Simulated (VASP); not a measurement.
All values below come from r2SCAN meta-GGA, VASP's PBE PAW potentials (set 64) (plane waves; VASP).

Input for VASP

### POSCAR
```
MoSe2
1.0
  1.6356786007  -2.8330788556   0.0000000000
  1.6356786007   2.8330788556   0.0000000000
  0.0000000000   0.0000000000  12.9449809166
Mo Se
2 4
Cartesian
  1.6356786007   0.9443615073   3.2362452292
  1.6356786007  -0.9443615073   9.7087356874
  1.6356786007   0.9443615073  11.3761091816
  1.6356786007  -0.9443615073   4.9036187233
  1.6356786007  -0.9443615073   1.5688717350
  1.6356786007   0.9443615073   8.0413621933
```

### INCAR
```
! general
SYSTEM   =  MoSe2
PREC     =  Accurate
ENCUT    =  520
LREAL    =  .False.
LASPH    =  .True.

! electronic loop
EDIFF    =  1E-6
NELM     =  100
ALGO     =  Normal
LMAXMIX  =  4
LMIXTAU  =  .True.

! smearing
ISMEAR   =  0
SIGMA    =  0.05

! functional
METAGGA  =  R2SCAN

! ions
IBRION   =  2
NSW      =  60
ISIF     =  3
EDIFFG   =  -0.02

! output
LWAVE    =  .False.
LCHARG   =  .False.
```

KPOINTS:
```
kpoints
0
gamma
 7 7 2
0 0 0
```

POTCAR, in this order: Mo_sv Se (PBE.64 set). Program: vasp_std.

Q: What will the output report for the number of irreducible k-points (NKPTS), largest plane-wave count, number of space-group operations, FFT grid (NGX, NGY, NGZ)?

A: 
| Item | Value |
|---|---|
| number of irreducible k-points (NKPTS) | 16 |
| largest plane-wave count | 3256 |
| number of space-group operations | 24 |
| FFT grid (NGX, NGY, NGZ) | 24 × 24 × 96 |

The compound is MoSe2 in the 2H layered structure. This run relaxes it. Symmetry was kept, so distortions that lower it aren't found. The start is the result of an earlier pass.
